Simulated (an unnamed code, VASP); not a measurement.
**KZnCl3: VASP beside the unnamed code**

Wanted: the spread between two codes on one cell, functional and k mesh. The cell is invented: As first built, before any earlier steps moved the atoms or strained the cell (in the runner's words): Cl for F in the KZnF3 structure of space group Pm-3m. It may not be a known or stable phase. The cell is taken from a series of runs on this material, whose earlier steps may have relaxed, scaled, displaced or heated it; both programs get it as it stands.

Main program and level: unnamed code; plane waves, with VASP 6.6.1 beside it; PBEsol.

## 1. Starting point

It takes space group Pm-3m (No. 221, cubic). The conventional cell has a = 4.865 Å, b = 4.865 Å, c = 4.865 Å, α = 90.00°, β = 90.00°, γ = 90.00°. Nearest to K lie 12 Cl at 3.44 Å. Zn has 6 Cl at 2.43 Å nearest. Nearest to Cl lie 2 Zn at 2.43 Å and 4 K at 3.44 Å. It derives from KZnF3. As first built, before any earlier steps moved the atoms or strained the cell (in the runner's words): Cl for F in the KZnF3 structure of space group Pm-3m. Farther neighbours and most contacts between anions are not listed.

## 2. VASP: single point, PBEsol

A single point takes one fixed geometry, so differences don't come from the geometry; what else differs is listed under the comparison.

Lines of VASP's logs that name or quote its potential files are left out.

INCAR

```
PREC = Accurate
ENCUT = 520
EDIFF = 1E-6
ISMEAR = 0
SIGMA = 0.01
LREAL = F
LASPH = T
NELM = 60
ALGO = Normal
ISIF = 2
LWAVE = F
LCHARG = F
GGA = PS
NBANDS = 29
```

POSCAR

```
KZnCl3
1.0
    6.8802594640      0.0000000000      0.0000000000
    3.4401297320      5.9584794800      0.0000000000
    3.4401297320      1.9861598270      2.8088541640
K Zn Cl
1 1 3
Direct
    0.0000000000      0.0000000000      0.0000000000
    0.5000000000      0.5000000000      0.5000000000
    0.5000000000      0.5000000000      0.0000000000
    0.0000000000      0.5000000000      0.0000000000
    0.5000000000      0.0000000000      0.0000000000
```

KPOINTS

```
regular mesh
0
Gamma
  8 8 8
```

The projector-augmented-wave data sets are K_sv, Zn and Cl (PBE family, release 64).

Started as:

```
mpirun -np 1 vasp_std > vasp.out
```

Numbers of over 12 decimals in the logs are rounded to 6 here.

The program printed:

```text
[banner, memory and clock lines left out]
POSCAR found type information on POSCAR K ZnCl
 POSCAR found :  3 types and       5 ions
|                                                                             |
|                                                                             |
|     You enforced a specific xc type in the INCAR file but a different       |
|     [... a line on the potential file left out ...]
|     I HOPE YOU KNOW WHAT YOU ARE DOING!                                     |
|                                                                             |

 LDA part: xc-table for (Slater+PW92), standard interpolation
 POSCAR, INCAR and KPOINTS ok, starting setup
 FFT: planning ... GRIDC
 FFT: planning ... GRID_SOFT
 FFT: planning ... GRID
 WAVECAR not read
 entering main loop
N       E                     dE             d eps       ncg     rms          rms(c)
DAV:   1     0.356826382263E+03    0.35683E+03   -0.19399E+04  2030   0.147E+03
DAV:   2     0.199401780721E+02   -0.33689E+03   -0.32177E+03  2306   0.354E+02
DAV:   3    -0.155043731213E+02   -0.35445E+02   -0.35219E+02  2388   0.115E+02
DAV:   4    -0.165663048550E+02   -0.10619E+01   -0.10595E+01  3289   0.200E+01
DAV:   5    -0.165859361983E+02   -0.19631E-01   -0.19621E-01  2917   0.211E+00    0.783E+00
DAV:   6    -0.158162256119E+02    0.76971E+00   -0.13535E+00  2824   0.396E+01    0.584E+00
DAV:   7    -0.157701094278E+02    0.46116E-01   -0.13981E+00  2715   0.686E+00    0.267E+00
DAV:   8    -0.157649827228E+02    0.51267E-02   -0.17620E-01  2737   0.520E+00    0.905E-01
DAV:   9    -0.157637301299E+02    0.12526E-02   -0.22991E-02  2634   0.355E+00    0.150E-01
DAV:  10    -0.157638180603E+02   -0.87930E-04   -0.43315E-03  2801   0.862E-01    0.708E-02
DAV:  11    -0.157639286235E+02   -0.11056E-03   -0.70218E-04  3002   0.355E-01    0.316E-02
DAV:  12    -0.157639119221E+02    0.16701E-04   -0.36385E-04  2726   0.319E-01    0.124E-02
DAV:  13    -0.157639150478E+02   -0.31257E-05   -0.31568E-05  2618   0.681E-02    0.728E-03
DAV:  14    -0.157639146696E+02    0.37819E-06   -0.79142E-06  2506   0.189E-02
   1 F= -.15763915E+02 E0= -.15763915E+02  d E =-.120666E-28
```

Parts of OUTCAR (step 2):

```text
 ion  position               nearest neighbor table
   1  0.000  0.000  0.000-
   2  0.500  0.500  0.500-   5 2.43   5 2.43   4 2.43   3 2.43   3 2.43   4 2.43
   3  0.500  0.500  0.000-   2 2.43   2 2.43
   4  0.000  0.500  0.000-   2 2.43   2 2.43
   5  0.500  0.000  0.000-   2 2.43   2 2.43

----------------------------------------------------------------------------------------

  volume of cell :     115.1515

  direct lattice vectors                    reciprocal lattice vectors
     6.880259464  0.000000000  0.000000000     0.145343356 -0.083914026 -0.118672353
     3.440129732  5.958479480  0.000000000     0.000000000  0.167828051 -0.118672353
     3.440129732  1.986159827  2.808854164     0.000000000  0.000000000  0.356017059

 Following reciprocal coordinates:
            Coordinates               Weight
  0.000000  0.000000  0.000000      1.000000
  0.125000 -0.000000 -0.000000      6.000000
  0.250000 -0.000000 -0.000000      6.000000
  0.375000 -0.000000  0.000000      6.000000
  0.500000 -0.000000 -0.000000      3.000000
  0.125000  0.125000 -0.000000     12.000000
  0.250000  0.125000  0.000000     24.000000
  0.375000  0.125000  0.000000     24.000000
  0.500000  0.125000 -0.000000     12.000000
  0.250000  0.250000 -0.000000     12.000000
  0.375000  0.250000  0.000000     24.000000
  0.500000  0.250000  0.000000     12.000000
  0.375000  0.375000  0.000000     12.000000
  0.500000  0.375000  0.000000     12.000000
  0.500000  0.500000 -0.000000      3.000000
  0.000000  0.000000  0.125000      8.000000
  0.375000 -0.000000  0.125000     24.000000
  0.500000 -0.000000  0.125000     24.000000
 -0.375000  0.000000  0.125000     12.000000
  0.375000  0.375000  0.125000     24.000000
  0.500000  0.375000  0.125000     48.000000
 -0.375000  0.375000  0.125000     24.000000
  0.500000  0.500000  0.125000     24.000000
[...]
26       8.5845      0.00000
     27       8.8521      0.00000
     28       8.9395      0.00000
     29      10.4902      0.00000

 k-point    18 :       0.5000   -0.0000    0.1250
  band No.  band energies     occupation
      1     -27.4870      2.00000
      2     -13.6399      2.00000
      3     -13.0771      2.00000
      4     -12.8692      2.00000
      5     -11.0384      2.00000
      6     -11.0243      2.00000
      7     -10.9937      2.00000
      8      -5.4473      2.00000
      9      -4.9619      2.00000
     10      -4.9592      2.00000
     11      -4.9126      2.00000
     12      -4.9113      2.00000
     13      -3.8513      2.00000
     14      -2.6358      2.00000
     15      -1.9932      2.00000
     16      -1.6369      2.00000
     17      -1.2893      2.00000
     18      -0.8399      2.00000
     19      -0.5062      2.00000
     20      -0.4803      2.00000
     21      -0.3971      2.00000
     22       4.4294      0.00000
     23       7.3797      0.00000
     24       8.1010      0.00000
     25       8.4769      0.00000
     26       8.8846      0.00000
     27       9.0092      0.00000
     28       9.4749      0.00000
     29       9.7004      0.00000

 k-point    19 :      -0.3750    0.0000    0.1250
  band No.  band energies     occupation
      1     -27.4868      2.00000
      2     -13.5798      2.00000
      3     -13.1365      2.00000
      4     -12.8665      2.00000
      5     -11.0391      2.00000
      6     -11.0222      2.00000
      7     -10.9887      2.00000
      8      -5.5417      2.00000
      9      -4.9713      2.00000
     10      -4.9667      2.00000
     11      -4.9130      2.00000
     12      -4.9112      2.00000
     13      -3.8476      2.00000
     14      -2.5890      2.00000
     15      -1.7978      2.00000
     16      -1.7939      2.00000
     17      -1.3615      2.00000
     18      -0.7441      2.00000
     19      -0.6447      2.00000
     20      -0.5019      2.00000
     21      -0.4263      2.00000
     22       5.0507      0.00000
     23       7.8171      0.00000
     24       8.0581      0.00000
     25       8.4449      0.00000
     26       8.8270      0.00000
     27       9.1576      0.00000
     28       9.7215      0.00000
     29       9.7845      0.00000

 k-point    20 :       0.3750    0.3750    0.1250
  band No.  band energies     occupation
      1     -27.4870      2.00000
      2     -13.6622      2.00000
      3     -12.9947      2.00000
      4     -12.9190      2.00000
      5     -11.0366      2.00000
      6     -11.0266      2.00000
      7     -11.0035      2.00000
      8      -5.2360      2.00000
      9      -5.1266      2.00000
     10      -4.9634      2.00000
     11      -4.9385      2.00000
     12      -4.9339      2.00000
     13      -4.0954      2.00000
     14      -2.4868      2.00000
     15      -1.9466      2.00000
     16      -1.6262      2.00000
     17      -1.2089      2.00000
     18      -1.0105      2.00000
     19      -0.4231      2.00000
     20      -0.3837      2.00000
     21      -0.1355      2.00000
     22       3.9595      0.00000
     23       7.0965      0.00000
     24       8.1232      0.00000
     25       8.1388      0.00000
     26       8.8102      0.00000
     27       9.0944      0.00000
     28       9.2348      0.00000
     29      10.2558      0.00000

 [... further k-points ...]

------------------------ aborting loop because EDIFF is reached ----------------------------------------

  FORCE on cell =-STRESS in cart. coord.  units (eV):
  Direction    XX          YY          ZZ          XY          YZ          ZX
  --------------------------------------------------------------------------------------
  augment   -12.13283   -12.13305   -12.13295     0.00019    -0.00001    -0.00002
  -------------------------------------------------------------------------------------
  Total        0.1032799      0.1032799      0.1032799     -0.0000000      0.0000000     -0.0000000
  in kB        1.4370004      1.4370004      1.4370004     -0.0000000      0.0000000     -0.0000000
  external PRESSURE =       1.4370004 kB  Pullay stress =       0.0000000 kB

 VOLUME and BASIS-vectors are now :
 -----------------------------------------------------------------------------
  energy-cutoff  :      520.00
  volume of cell :      115.15
      direct lattice vectors                 reciprocal lattice vectors
     6.880259464  0.000000000  0.000000000     0.145343356 -0.083914026 -0.118672353
     3.440129732  5.958479480  0.000000000     0.000000000  0.167828051 -0.118672353
     3.440129732  1.986159827  2.808854164     0.000000000  0.000000000  0.356017059

 POSITION                                       TOTAL-FORCE (eV/Angst)
 -----------------------------------------------------------------------------------
      0.00000      0.00000      0.00000         0.000000      0.000000      0.000000
      6.88026      3.97232      1.40443        -0.000000      0.000000      0.000000
      5.16019      2.97924      0.00000         0.000000     -0.000000      0.000000
      1.72006      2.97924      0.00000        -0.000000     -0.000000      0.000000
      3.44013      0.00000      0.00000        -0.000000      0.000000      0.000000
 -----------------------------------------------------------------------------------
    total drift:                               -0.000000      0.000000     -0.000000

  FREE ENERGIE OF THE ION-ELECTRON SYSTEM (eV)
  ---------------------------------------------------
  free  energy   TOTEN  =       -15.7639146696 eV

  energy  without entropy=      -15.7639146696  energy(sigma->0) =      -15.76391467

[... 4 further parts left out ...]
```

The run ends at a pressure of 0.14 GPa.

## 3. The unnamed code: single point, PBEsol

The unnamed code runs on its default PAW (the set named soft_2) files.

The same cell, functional and mesh now go to the unnamed code, which takes its cutoff from its data sets.

input.yaml

```yaml
crystal:
  lattice:
    - [6.880259464, 0.0, 0.0]
    - [3.440129732, 5.95847948, 0.0]
    - [3.440129732, 1.986159827, 2.808854164]
  atoms:
    - { symbol: K, position: [0.0, 0.0, 0.0] }
    - { symbol: Zn, position: [0.5, 0.5, 0.5] }
    - { symbol: Cl, position: [0.5, 0.5, 0.0] }
    - { symbol: Cl, position: [0.0, 0.5, 0.0] }
    - { symbol: Cl, position: [0.5, 0.0, 0.0] }
kpoints:
  mp_grid: { grid: [8, 8, 8] }
scf:
  occupations: { method: fixed }
hamiltonian:
  xc: pbesol
output:
  eigenvalues: true
  transmission:
    leads: [[0, 0]]
    kpoints: [[0.0, 0.0], [0.5, 0.0]]
    e_range: [-1.0, 2.54]
    de: 0.07
```

Started as:

```
dft run input.yaml --threads 2 --pin off --max-ram 4096MiB --backend cpu --events-out ev --progress --plain --runs-dir out
```

The program printed:

```text
basis.fft_grid_basis auto: the FFT boxes are laid along the combinations [[1, 0, -1], [0, 1, -1], [0, 0, 1]] of the cell's own vectors, 4.865, 4.865 and 4.865 Å long. The dense box has 36×36×36 points. Along the cell's own vectors, as sized, it would have 48×48×36, 1.78 times as many. basis.fft_grid_basis: typed keeps the cell's own vectors: state it where this run's energies or levels are differenced outside the engine with another run's, or held beside a run that keeps those vectors.
Engine: dft, aarch64-unknown-linux-gnu
Pseudopotentials: kind: paw
Pseudopotential: K, paw, valence charge 9, recommended cutoff 420 eV (normal), K.paw
Pseudopotential: Zn, paw, valence charge 12, recommended cutoff 420 eV (normal), Zn.paw
Pseudopotential: Cl, paw, valence charge 7, recommended cutoff 420 eV (normal), Cl.paw
Functional definition: PBEsol
  exchange = pbesol_x
  correlation = pbesol_c
Crystal: 5 atoms, lattice volume = 115.151 Å³
Basis set: ecut = 420 eV, 2301 PW (Γ), FFT grids on a1−a3, a2−a3, a3
Bands: 26, of which v1, the nominal top of the filled ones, is band 21 counted from 1 (20 counted from 0)
Symmetry: 48 space group operations
Space group: Pm-3m (ITA 221), of the structure as read, at distance tolerance 4.9e-5 Å
k-points: 35 of 512
Non-local potential: K, projectors of the file, l = 0: 3, l = 1: 2, l = 2: 2
Non-local potential: Zn, projectors of the file, l = 0: 2, l = 1: 2, l = 2: 3, l = 3: 1
Non-local potential: Cl, projectors of the file, l = 0: 2, l = 1: 2, l = 2: 2
PAW form: soft (Blöchl's): semilocal exchange-correlation on the pseudo side does not see the compensation charge
PAW frozen core: K, regenerated for the run's functional, and the local potential with it (the file was generated under x = pbe(κ = 0.804, μ = 0.219515), c = pbe(β = 0.066725))
PAW frozen core: Zn, regenerated for the run's functional, and the local potential with it (the file was generated under x = pbe(κ = 0.804, μ = 0.219515), c = pbe(β = 0.066725))
PAW frozen core: Cl, regenerated for the run's functional, and the local potential with it (the file was generated under x = pbe(κ = 0.804, μ = 0.219515), c = pbe(β = 0.066725))
PAW one-centre angular grid: K, 110 points (default); XC on 64 Gauss nodes
PAW one-centre angular grid: Zn, 590 points (default); XC on 64 Gauss nodes
PAW one-centre angular grid: Cl, 110 points (default); XC on 64 Gauss nodes
Initial density: superposition of atomic densities (neutral atoms: chi_scale 0, normalization atom), corrected by the library's trained network
Initial wavefunctions: pseudopotential atomic-orbital guess
Functional: x = pbesol(κ = 0.804, μ = 0.123457), c = pbesol(β = 0.046)
SCF iter   1: F=—  HF=-7986.445823 eV  |F-HF|=—  |Δ(HF+E_count)|=         —  Δρ=4.64e-3  dr2=2.87e-2  ethr=1.77e-3  ⟨swp⟩=5.8  Hψ=4195  notcnv=0  defer=84
preconditioner: auto → Resta (q_TF=auto, 2.306 Å⁻¹)  ε∞=3.9  [insulator: Δε(μ)=1.448 eV  Ē_g=12.915 eV  n_scr=26 (ndim 8)  ℏωp=21.9 eV  f_vac=0.032  ε∞_Penn≈3.9]
SCF iter   2: F=—  HF=-7986.437173 eV  |F-HF|=—  |Δ(HF+E_count)|=   8.65e-3  Δρ=1.78e-3  dr2=4.67e-3  ethr=6.82e-5  ⟨swp⟩=3.0  Hψ=1953  notcnv=0  defer=101
SCF iter   3: F=—  HF=-7986.436382 eV  |F-HF|=—  |Δ(HF+E_count)|=   7.91e-4  Δρ=9.77e-4  dr2=5.98e-4  ethr=1.11e-5  ⟨swp⟩=2.1  Hψ=1453  notcnv=0  defer=100
SCF iter   4: F=—  HF=-7986.436183 eV  |F-HF|=—  |Δ(HF+E_count)|=   2.00e-4  Δρ=3.09e-4  dr2=7.13e-5  ethr=1.42e-6  ⟨swp⟩=2.0  Hψ=1398  notcnv=0  defer=82
SCF iter   5: F=—  HF=-7986.436228 eV  |F-HF|=—  |Δ(HF+E_count)|=   4.50e-5  Δρ=5.40e-5  dr2=4.99e-6  ethr=1.70e-7  ⟨swp⟩=2.7  Hψ=1647  notcnv=0  defer=53
SCF iter   6: F=—  HF=-7986.436232 eV  |F-HF|=—  |Δ(HF+E_count)|=   4.72e-6  Δρ=1.54e-5  dr2=4.24e-7  ethr=1.19e-8  ⟨swp⟩=2.3  Hψ=1485  notcnv=0  defer=86
SCF iter   7: F=-7986.436233 eV  HF=-7986.436233 eV  |F-HF|=1.40e-8  |Δ(HF+E_count)|=   1.76e-7  Δρ=3.93e-6  dr2=3.59e-8  ethr=2.38e-10  ⟨swp⟩=8.6  Hψ=3422  notcnv=0
SCF 1 converged in 7 iterations: F = -7986.436233 eV  dr2 = 3.59e-8
  greatest PAW one-centre occupation: 0.988 electrons in one spin orbital (limit 2), on the Zn atom at site 1 (counted from 0), in its partial waves of l = 2
transmission: 4 of 8 steps passed
transmission: 8 of 8 steps passed
SCF converged after 7 iterations
Free energy (F): -7986.436233 eV
Harris-Foulkes:  -7986.436233 eV  (|F-HF|=1.40e-8)
Internal energy: -7986.436233 eV  (E = F + TS)
E sigma→0 (E₀):  -7986.436233 eV
Fermi energy:    3.210144 eV
--- Per-component energies (eV) ---
  E_band       = -150.623992
  E_kinetic    = 868.280391
  E_local      = -3341.687496  (includes V_loc(G=0)·N_el)
  E_nonlocal   = 720.716982
  E_hartree    = 1303.620153
  E_xc         = -586.330503
  E_vxc        = -579.494766  (∫ρ·V_xc dr)
  E_paw        = -4482.969422  (= ΣΔE_a)
  E_vpaw       = -425.683427  (= ΣTr[D̂ρ^β])
  E_aug_tail   = -0.000081  (compensation charges beyond the density's cutoff)
  E_ewald      = -2469.206794
  E_core_change = 1.140536  (= ΣΔE_core)
  E_smearing   = -0.000000  (= −TS)
  E_closure    = 0.000000  (closes the sum)
  Σ components = -7986.436233   (vs F -7986.436233, Δ=0.00e0)
--- Band table (eV; the first three rows and the last of 35) ---
  k-point 0: bands = [... 17 lower, 2.3536, 2.6777, 2.6777, 2.6777, 4.7549, 8.6317, 10.0841, 10.0841, ... 1 higher]
  k-point 1: bands = [... 17 lower, 2.1386, 2.4646, 2.7125, 2.7125, 5.7125, 9.2360, 10.5021, 10.5021, ... 1 higher]
  k-point 2: bands = [... 17 lower, 1.7739, 2.7506, 2.8829, 2.8829, 7.3657, 10.2983, 11.2637, 11.2637, ... 1 higher]
  k-point 34: bands = [... 17 lower, 2.0600, 2.2773, 2.7007, 2.8100, 8.3507, 10.9775, 11.3306, 11.3802, ... 1 higher]
--- Transmission ---
  basis      : 361 plane waves across, 4 finite elements along
  points     : 2, as listed
  energies   : 51 from -1.000000 to 2.500000 eV about the Fermi level, 0.070000 eV apart; the leads are filled to 0.772360 eV, and channels, transmission and decay are at 0.750000 eV
  crystal 0  : K1Cl3Zn1, at the sites [0, 0], period 2.8089 Å: whole cells are its period
    offset         : up to 0.0000 Å between an atom of the period and one for which it stands
    channels       : 0.000000e0 a spin
    conductance    : none, the energies end too early or step too widely for 300 K: set another output.transmission.e_range or a lower de, or, where they end at an eighth of basis.ecutwfc, a higher one
    slowest decay  : 0.1753 /Å at (0.0000, 0.0000)
```

Wall time 77 s (2 threads of Arm Neoverse V1, shared host); peak memory 1 GiB.

In the SCF lines HF is the Harris–Foulkes energy and dr2 the Hartree energy of the density residual, in eV; the loop may stop once dr2 is under the threshold and the program's other checks hold. Hψ counts applications of the Hamiltonian.

## 4. Differences

Known differences besides the potentials themselves: fixed occupations in the unnamed code, narrow Gaussian smearing in VASP; the cutoff is 420 eV in the unnamed code and 520 eV in VASP; the unnamed code makes its cores anew for this functional, VASP keeps those of its PBE data sets. Total energies have different zeros and are not compared.

Both answers:

```csv
quantity,unnamed code,VASP,difference
gap on the k mesh (eV),1.545,1.550,-0.006
```

A gap on the mesh is an upper bound, since the band edges may lie between its points.

## 5. Results

```json
{
  "difference in gap on the k mesh (single point, PBEsol)": "-0.0056 eV"
}
```

In words: The difference in gap on the k mesh is -0.0056 eV (single point, PBEsol), within the 0.08 eV picked in this series as the mark of a large difference. How closely two codes agree says nothing of how well the functional describes the real material.

[Lines on the potential files, build, host, timing and source positions are cut from VASP's logs without a mark.]

[Logs are printed without paths, hosts, clocks, repeated set-up lines and the standing remarks that a program may print on its own settings, such as how far it seeks lower states.]

[Hosts, paths, dates, database ids (printed as entryN), source tags and the programs' standing remarks are cut or masked in the printed files.]

[VASP runs that did not converge can be left out without a line of their own.]
